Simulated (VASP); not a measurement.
Level of theory: PBE GGA, VASP's PBE PAW potentials (set 64) (plane waves; VASP).

A VASP calculation is set up with these files.

File KPOINTS:
```
kpoints
0
G
4 5 1
0 0 0
```

INCAR:
```
NELM = 100   ! most electronic steps
LWAVE = .False.
ALGO = Normal
GGA = PE   ! PBE
ENCUT = 400   ! plane-wave cut-off (eV)
DIPOL = 0.5 0.5 0.5
LDIPOL = .True.
LORBIT = 11   ! lm-projected
LMAXMIX = 6   ! l cut-off of mixed one-centre charges
ISMEAR = 0
SYSTEM = HgS(110) slab
LCHARG = .False.
LASPH = .True.   ! aspherical one-centre terms
EDIFF = 1E-6
LREAL = .False.
IDIPOL = 3
PREC = Normal
LVHAR = .True.
SIGMA = 0.05   ! width (eV)
NELMIN = 4
```

POSCAR:
```
HgS(110) slab
1
    6.0015189696     0.0000000000     0.0000000000
    0.0000000000     4.2437150994     0.0000000000
    0.0000000000     0.0000000000    28.1196544509
Hg S
6 6
Direct
  0.9492855932   0.0000000000   0.6685743454
  0.5032468165   0.5000000000   0.6221658546
  0.0069625694   0.0000000000   0.5299560782
  0.5069625694   0.5000000000   0.4700439218
  0.0032468165   0.0000000000   0.3778341454
  0.4492855932   0.5000000000   0.3314256546
  0.2654041819   0.0000000000   0.6092978670
  0.7604005449   0.5000000000   0.6940514525
  0.2647002939   0.0000000000   0.4582415860
  0.7647002939   0.5000000000   0.5417584140
  0.2604005449   0.0000000000   0.3059485475
  0.7654041819   0.5000000000   0.3907021330
```

POTCAR, in this order: Hg S (PBE.64 set). Program: vasp_std. Read from the step before: WAVECAR.

Unless said otherwise, spin-orbit coupling is left out, though it shifts the bands of the heavy elements here.

Task: Estimate the energy per atom (σ→0), band gap (on the k-mesh).

Result: 
- energy per atom (σ→0): -2.234 eV/atom
- band gap (on the k-mesh): 0.44 eV

### OSZICAR
```
       N       E                     dE             d eps       ncg     rms          rms(c)
DAV:   1    -0.268043045323E+02   -0.26804E+02   -0.27811E-05  1240   0.231E-02    0.908E-03
DAV:   2    -0.268043030001E+02    0.15322E-05   -0.59321E-06  1072   0.147E-02    0.340E-03
DAV:   3    -0.268043027343E+02    0.26587E-06   -0.15229E-06   864   0.439E-03    0.259E-03
DAV:   4    -0.268043027582E+02   -0.23914E-07   -0.34605E-07   760   0.225E-03
   1 F= -.26804303E+02 E0= -.26804303E+02  d E =-.206781E-10
```

The cell is a thin slab with vacuum, built from HgS (zinc blende, metacinnabar; cinnabar is the stable form): (110) face.
